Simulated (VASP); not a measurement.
Here is a VASP 6.6.1 calculation.

Contents of INCAR:

```
SYSTEM = Ta2CF2
PREC = Accurate ; ENCUT = 520
EDIFF = 1E-7 ; ISMEAR = 0
SIGMA = 0.1 ; LREAL = .FALSE.
LASPH = .TRUE. ; NELM = 100
ALGO = Fast ; ISIF = 2
LWAVE = .FALSE. ; LCHARG = .FALSE.
LDIPOL = .TRUE. ; IDIPOL = 3
DIPOL = 0.5 0.5 0.500 ; GGA = PE
IVDW = 12 ; NBANDS = 28
```

File KPOINTS:

```
Automatic mesh
0
G
  15 15 1
  0 0 0
```

File POSCAR:

```
Ta2CF2
1.0
    3.0180000000      0.0000000000      0.0000000000
   -1.5090000000      2.6136646686      0.0000000000
    0.0000000000      0.0000000000     34.0000000000
Ta C F
2 1 2
Direct
    0.3333333333      0.6666666667      0.5390442115
    0.6666666667      0.3333333333      0.4609557885
    0.0000000000      0.0000000000      0.5000000000
    0.0000000000      0.0000000000      0.5807794118
    0.0000000000      0.0000000000      0.4192205882
```

Potentials or basis: VASP PAW PBE potentials, release 64 (Ta_pv, C, F).

Command:

```sh
$ cat potpaw_PBE.64/Ta_pv/POTCAR potpaw_PBE.64/C/POTCAR potpaw_PBE.64/F/POTCAR > POTCAR
$ mpirun -np 1 vasp_std > vasp.out
```

Task: Estimate the largest force.

Result: 0.282 eV/Å.

Task: Estimate the band gap on the k mesh.

Result: None (metal or under the smearing width).

Forces on the atoms (eV/Å):
```
Ta   0.000  0.000  0.050
Ta   0.000  0.000 -0.050
C    0.000  0.000  0.000
F    0.000  0.000  0.282
F    0.000  0.000 -0.282
```

The run has no spin-orbit coupling, so splittings on Ta are missing.

The PBE+D3(BJ) single point behind this (5 atoms in its input) needed 4 min (wall time) on one MPI rank of AMD EPYC 9R45 (Zen 5). The host was shared with other jobs.
